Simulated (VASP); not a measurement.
VASP runs on Nb2O5 (space group C2/m) share one base input (PBEsol GGA, plane waves, VASP's PBE PAW potentials (set 64)) and change the settings named in each case.

**KPOINTS**
```
Automatic mesh
0
Gamma
5 5 4
0 0 0
```

**POSCAR**
```
Nb2O5
6.5362640
  1.0000000000  -0.2966613650   0.0000000000
  1.0000000000   0.2966613650   0.0000000000
 -0.0090476762   0.0000000000   0.6178269421
Nb O
2 5
Cartesian
  1.6985281087  -0.0000000000   0.5757776404
  0.2924242152   0.0000000000   0.0420493017
  1.6975375771  -0.0000000000   0.2992568360
  0.2934147467  -0.0000000000   0.3185701062
  0.0000000000   0.0000000000   0.0000000000
  1.3701508711  -0.0000000000   0.0033548003
  0.6208014527  -0.0000000000   0.6144721418
```

### INCAR
```
ALGO = Normal
EDIFF = 1E-6
ENCUT = 400
GGA = PS
ISIF = 2
ISMEAR = -1
LASPH = .TRUE.
LCHARG = .FALSE.
LMAXMIX = 4
LREAL = .FALSE.
LWAVE = .FALSE.
NELM = 100
PREC = Accurate
SIGMA = 0.05
SYSTEM = Nb2O5
```

POTCAR, in this order: Nb_sv O (PBE.64 set). Program: vasp_std.

```csv
change,E(σ→0) (eV/atom),pressure (GPa),largest force (eV/Å)
base run,-9.5438,-14.67,0.839
"GGA removed, POTCAR Nb_sv O (LDA.64 set)",-9.9653,-17.92,0.819
"GGA_COMPAT = .FALSE., LNONCOLLINEAR = .TRUE., LSORBIT = .TRUE., MAGMOM = 0.0 0.0 0.0 0.0 0.0 0.0 0.0 0.0 0.0 0.0 0.0 0.0 0.0 0.0 0.0 0.0 0.0 0.0 0.0 0.0 0.0, program vasp_ncl",-9.5665,-14.67,0.842
KPOINTS 2×2×2 Γ-centred mesh,-9.5112,-14.68,1.420
"LDAU = .TRUE., LDAUJ = 0 0, LDAUL = 2 -1, LDAUTYPE = 2, LDAUU = 7.0 0",-8.0608,-7.35,1.506
```
 Energies of different potentials or functionals have different zeros.  At this cut-off the pressure may carry a Pulay error.

The structure comes from a computed database's Nb2O5 entry; how it stands against other phases isn't given here. The cell was not relaxed at this level, forces remain on its atoms, its lattice was scaled by up to 2.5 %.
